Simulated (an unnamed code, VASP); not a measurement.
# RbOsCl3 in two plane-wave programs, part 2 of 2

Aim: how closely do two programs agree when they are given the same cell, functional and k mesh? The cell is generated by rule, not measured, and may not be a known phase. The cell is taken from a series of runs on this material, whose earlier steps may have relaxed, scaled, displaced or heated it; both programs get it as it stands.

VASP 6.6.1 and the unnamed code.

So far: Starting point; VASP: relaxation of cell and atoms, PBE.

The structure was built from a prototype and need not be the compound's stable phase.

## (3) the unnamed code: relaxation of cell and atoms, PBE

Level of this step: the unnamed code beside VASP: Kohn-Sham DFT, plane waves, PBE (unnamed code).

The unnamed code runs on its default PAW (the set named soft_2) files.

The same cell, functional, mesh and smearing now go to the unnamed code, which takes its cutoff from its data sets.

File input.yaml:

```yaml
crystal:
  lattice:
    - [5.3658, 0.0, 0.0]
    - [0.0, 5.3658, 0.0]
    - [0.0, 0.0, 5.3658]
  atoms:
    - { symbol: Rb, position: [0.0, 0.0, 0.0] }
    - { symbol: Os, position: [0.5, 0.5, 0.5] }
    - { symbol: Cl, position: [0.5, 0.5, 0.0] }
    - { symbol: Cl, position: [0.5, 0.0, 0.5] }
    - { symbol: Cl, position: [0.0, 0.5, 0.5] }
kpoints:
  mp_grid: { grid: [4, 4, 4] }
hamiltonian:
  xc: pbe
scf:
  occupations: { method: fermi_dirac, width: 0.02 }
relax:
  f_tol: 0.01
  max_steps: 80
  cell: {}
```

Run with:

```bash
$ dft run input.yaml --threads 4 --pin off --max-ram 9216MiB --backend cpu --events-out ev --progress --plain --runs-dir out
```

Numbers of over 12 decimals in the logs are rounded to 6 here.

Log:

```text
Engine: dft, aarch64-unknown-linux-gnu
Pseudopotentials: kind: paw
Pseudopotential: Rb, paw, valence charge 9, recommended cutoff 420 eV (normal), Rb.paw
Pseudopotential: Os, paw, valence charge 16, recommended cutoff 420 eV (normal), Os.paw
Pseudopotential: Cl, paw, valence charge 7, recommended cutoff 420 eV (normal), Cl.paw
Functional definition: PBE
  parameter kappa = 0.804
  parameter beta = 0.066725
  exchange = pbe_x(kappa = kappa, mu = beta*pi^2/3)
  correlation = pbe_c(beta = beta)
Crystal: 5 atoms, lattice volume = 154.491 Å³
Basis set: ecut = 420 eV, 2969 PW (Γ), exchange–correlation on 72×72×72 points (8 copies of the dense FFT grid, shifted against one another)
Bands: 28, of which v1, the nominal top of the filled ones, is band 23 counted from 1 (22 counted from 0)
Symmetry: 48 space group operations
Space group: Pm-3m (ITA 221), of the structure as read, at distance tolerance 5.4e-5 Å
k-points: 10 of 64
Non-local potential: Rb, projectors of the file, l = 0: 3, l = 1: 2, l = 2: 2
Non-local potential: Os, projectors of the file, l = 0: 3, l = 1: 2, l = 2: 2, l = 3: 1
Non-local potential: Cl, projectors of the file, l = 0: 2, l = 1: 2, l = 2: 2
PAW form: soft (Blöchl's): semilocal exchange-correlation on the pseudo side does not see the compensation charge
PAW one-centre angular grid: Rb, 110 points (default); XC on 64 Gauss nodes
PAW one-centre angular grid: Os, 590 points (default); XC on 64 Gauss nodes
PAW one-centre angular grid: Cl, 110 points (default); XC on 64 Gauss nodes
Initial density: superposition of atomic densities (neutral atoms: chi_scale 0, normalization atom), corrected by the library's trained network
Initial wavefunctions: pseudopotential atomic-orbital guess
Functional: x = pbe(κ = 0.804, μ = 0.219515), c = pbe(β = 0.066725)
SCF iter   1: F=—  HF=-17891.896157 eV  |F-HF|=—  |Δ(HF+E_count)|=         —  Δρ=1.03e-2  dr2=4.78e-2  ethr=1.77e-3  ⟨swp⟩=7.5  Hψ=1243  notcnv=0
preconditioner: auto → LDOS  [metal: Δε(μ)=0.008 eV  Ē_g=9.341 eV  σ=0.020 eV  W_gap=0.10  n_scr=26 (ndim 8)  ℏωp=17.9 eV  f_vac=0.077  D(μ)=17.44/eV (n_scr^D=250)  β→1.0]
SCF iter   2: F=—  HF=-17891.894194 eV  |F-HF|=—  |Δ(HF+E_count)|=   1.96e-3  Δρ=1.35e-3  dr2=1.28e-3  ethr=1.04e-4  ⟨swp⟩=2.4  Hψ=421  notcnv=0  defer=4
SCF iter   3: F=—  HF=-17891.894234 eV  |F-HF|=—  |Δ(HF+E_count)|=   3.98e-5  Δρ=4.64e-4  dr2=7.94e-4  ethr=2.79e-6  ⟨swp⟩=2.5  Hψ=491  notcnv=0  defer=4
SCF iter   4: F=—  HF=-17891.894189 eV  |F-HF|=—  |Δ(HF+E_count)|=   4.49e-5  Δρ=3.59e-4  dr2=5.24e-4  ethr=1.73e-6  ⟨swp⟩=1.0  Hψ=276  notcnv=0  defer=4
SCF iter   5: F=—  HF=-17891.894101 eV  |F-HF|=—  |Δ(HF+E_count)|=   8.78e-5  Δρ=2.20e-4  dr2=1.52e-4  ethr=1.14e-6  ⟨swp⟩=1.4  Hψ=285  notcnv=0  defer=4
SCF iter   6: F=—  HF=-17891.894077 eV  |F-HF|=—  |Δ(HF+E_count)|=   2.39e-5  Δρ=6.02e-5  dr2=8.67e-6  ethr=3.29e-7  ⟨swp⟩=2.4  Hψ=358  notcnv=0  defer=4
SCF iter   7: F=—  HF=-17891.894079 eV  |F-HF|=—  |Δ(HF+E_count)|=   1.96e-6  Δρ=1.05e-5  dr2=9.89e-8  ethr=2.17e-10  ⟨swp⟩=3.6  Hψ=1253  notcnv=0
SCF iter   8: F=-17891.894079 eV  HF=-17891.894080 eV  |F-HF|=9.42e-9  |Δ(HF+E_count)|=   2.24e-7  Δρ=2.92e-6  dr2=1.46e-8  ethr=2.15e-10  ⟨swp⟩=2.0  Hψ=1003  notcnv=0
SCF 1 converged in 8 iterations: F = -17891.894079 eV  dr2 = 1.46e-8
  greatest PAW one-centre occupation: 1.000 electrons in one spin orbital (limit 2), on the Os atom at site 1 (counted from 0), in its partial waves of l = 0
relax step   1: F+E_penalty+E_count = -17891.89407950 eV  Δ(F+E_penalty+E_count) = +0.000e0 eV  max|allowed force component| = 7.189e-29 eV/Å  Δτ_max = 0.0000 Å  P = -7.259 GPa  Ω = 154.491 Å³  (8 SCF iters, dr2 threshold 1.00e-7 eV, accepted)
[...]
relax step   3: F+E_penalty+E_count = -17892.89173095 eV  Δ(F+E_penalty+E_count) = -1.683e-1 eV  max|allowed force component| = 1.007e-29 eV/Å  Δτ_max = 0.0000 Å  P = +2.945 GPa  Ω = 113.565 Å³  energy of the carried Pulay correction = +1.734e-3 eV  (7 SCF iters, dr2 threshold 5.00e-7 eV, accepted)
[...]
relax step   4: F+E_penalty+E_count = -17892.94007884 eV  Δ(F+E_penalty+E_count) = -4.835e-2 eV  max|allowed force component| = 3.708e-29 eV/Å  Δτ_max = 0.0000 Å  P = -0.295 GPa  Ω = 119.847 Å³  energy of the carried Pulay correction = +1.434e-3 eV  (7 SCF iters, dr2 threshold 5.00e-7 eV, accepted)
[...]
relax step   5: F+E_penalty+E_count = -17892.94071920 eV  Δ(F+E_penalty+E_count) = -6.404e-4 eV  max|allowed force component| = 2.411e-29 eV/Å  Δτ_max = 0.0000 Å  P = -0.010 GPa  Ω = 119.209 Å³  energy of the carried Pulay correction = +1.464e-3 eV  (5 SCF iters, dr2 threshold 2.17e-7 eV, accepted)
[...]
relax step   6: F+E_penalty+E_count = -17892.93865538 eV  Δ(F+E_penalty+E_count) = +2.064e-3 eV  max|allowed force component| = 1.525e-29 eV/Å  Δτ_max = 0.0000 Å  P = -0.007 GPa  Ω = 119.209 Å³  stress off target by 7.43e-3 GPa  SCF on the basis re-selected at this cell (its energy is not comparable with the rows above)  (7 SCF iters)
basis re-selected at this cell: Δ(F+E_penalty+E_count) = +2.064e-3 eV, ΔP = +0.003 GPa vs the last step (what re-selecting the basis moved, of the pressure what is left beyond the Pulay correction that the steps carried, after the strain that the cell walked since its last selection, with what the two solves' SCF thresholds leave and, on support functions, any second-order correction that the steps lacked; it is no m [...]
SCF converged after 7 iterations
Free energy (F): -17892.938655 eV
Harris-Foulkes:  -17892.938655 eV  (|F-HF|=7.28e-12)
Internal energy: -17892.923440 eV  (E = F + TS)
E sigma→0 (E₀):  -17892.931048 eV
Entropy (-TS):   -0.015215 eV (-3.043 meV/atom)
Fermi energy:    7.602823 eV
--- Per-component energies (eV) ---
  E_band       = -396.724218
  E_kinetic    = 1245.869579
  E_local      = -3235.053614  (includes V_loc(G=0)·N_el)
  E_nonlocal   = 256.026528
  E_hartree    = 1180.476518
  E_xc         = -718.256154
  E_vxc        = -786.461165  (∫ρ·V_xc dr)
  E_paw        = -13608.188670  (= ΣΔE_a)
  E_vpaw       = -238.058756  (= ΣTr[D̂ρ^β])
  E_aug_tail   = 0.000206  (compensation charges beyond the density's cutoff)
  E_ewald      = -3013.797833
  E_smearing   = -0.015215  (= −TS)
  E_closure    = -0.000000  (closes the sum)
  Σ components = -17892.938655   (vs F -17892.938655, Δ=0.00e0)
--- Forces (eV/Å), atoms counted from 1 ---
  atom   1  Rb    -0.00000000    -0.00000000     0.00000000
  atom   2  Os    -0.00000000     0.00000000     0.00000000
  atom   3  Cl    -0.00000000    -0.00000000     0.00000000
  atom   4  Cl     0.00000000     0.00000000    -0.00000000
  atom   5  Cl    -0.00000000    -0.00000000     0.00000000
  max |Σ_I F_I| component: 1.84e-29 eV/Å
--- Stress (GPa, compression-positive) ---
       -0.007433       0.000000      -0.000000
        0.000000      -0.007433      -0.000000
       -0.000000      -0.000000      -0.007433
  P = ⅓ Tr σ = -0.0074 GPa (-0.074 kbar)
--- Relaxed structure (5 steps of the walk, 5 accepted, 1 SCFs on fresh bases) ---
  F+E_penalty+E_count = -17892.93865538 eV   max|allowed force component| = 1.525e-29 eV/Å   (the final SCF, on the basis selected at the relaxed cell)
  cell:  # Å, volume = 119.2085 Å³
    - [4.921556, 0, 0]
    - [0, 4.921556, 0]
    - [0, 0, 4.921556]
  atoms:
    - { symbol: Rb, position: [0, 0, 0] }
    - { symbol: Os, position: [0.5, 0.5, 0.5] }
    - { symbol: Cl, position: [0.5, 0.5, 0] }
    - { symbol: Cl, position: [0.5, 0, 0.5] }
    - { symbol: Cl, position: [0, 0.5, 0.5] }
```

Elapsed: 4.2 s, on 4 threads of Arm Neoverse V2, shared host; peak memory 0.45 GiB.

## (4) Comparison

Known differences besides the potentials themselves: the data sets hold 46 valence electrons in the unnamed code (on its default PAW (the set named soft_2) files) and 38 in VASP; the cutoff is 420 eV in the unnamed code and 600 eV in VASP; the unnamed code adds a Pulay correction to the stress that steers its cell, VASP none. Total energies have different zeros and are not compared.

Compared:

| quantity | unnamed code | VASP | difference |
| --- | --- | --- | --- |
| volume (Å³) | 119.21 | 119.76 | -0.46 % |
| edge a after relaxation, in the typed setting (Å) | 4.922 | 4.929 | -0.15 % |

## (5) Outcome

```
difference in volume (relaxation of cell and atoms, PBE) : -0.46 %
```

What this shows: The difference in volume is -0.46 % (relaxation of cell and atoms, PBE), within the 1.2 % picked in this series as the mark of a large difference, as far as the stopping tolerances let one tell. The data sets hold unlike numbers of valence electrons (46 in the unnamed code and 38 in VASP), so part of the differences may come from the potentials. Such differences can come from data sets, numerical settings and the points named under the comparisons, not from the functional's error against experiment.

[Lines on the potential files, build, host, timing and source positions are cut from VASP's logs without a mark.]

[Logs are printed without paths, hosts, clocks, repeated set-up lines and the standing remarks that a program may print on its own settings, such as how far it seeks lower states.]

[Hosts, paths, dates, database ids (printed as entryN), source tags and the programs' standing remarks are cut or masked in the printed files.]

[VASP runs that did not converge can be left out without a line of their own.]
